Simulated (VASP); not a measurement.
Here is the system:

```
CELL_PARAMETERS angstrom
     -2.65600     2.65600     2.65600
      2.65600    -2.65600     2.65600
      2.65600     2.65600    -2.65600
ATOMIC_POSITIONS crystal
  Ge 0.00000 0.00000 0.00000
  F  0.00000 0.63058 0.00000
  F  0.36942 0.36942 0.36942
  F  0.63058 0.00000 0.00000
  F  0.00000 0.00000 0.63058
```

The numbers are results of PBE GGA, VASP's PBE PAW potentials (set 64) (plane waves; VASP), not measurements. Settings: 520 eV cut-off, 3×3×3 Γ-centred mesh, Gaussian smearing of 0.050 eV, potentials Ge_d F.

Task: What does the run give for the energy per atom (σ→0), pressure?

Result: 
```yaml
energy per atom (σ→0): -4.654 eV/atom
pressure: 4.29 GPa
```

The absolute energy has meaning only against runs of the same code, potentials and settings.

The structure comes from a computed database's GeF4 entry (I-43m); how it stands against other phases isn't given here. The cell was not relaxed at this level. The k-mesh is coarse (spacing up to 0.56 per Å, 2π included), so the numbers may not be converged in it. The run is one of a series of settings (KPOINTS 3×3×3 Γ-centred mesh against the base run), some of them coarse on purpose.
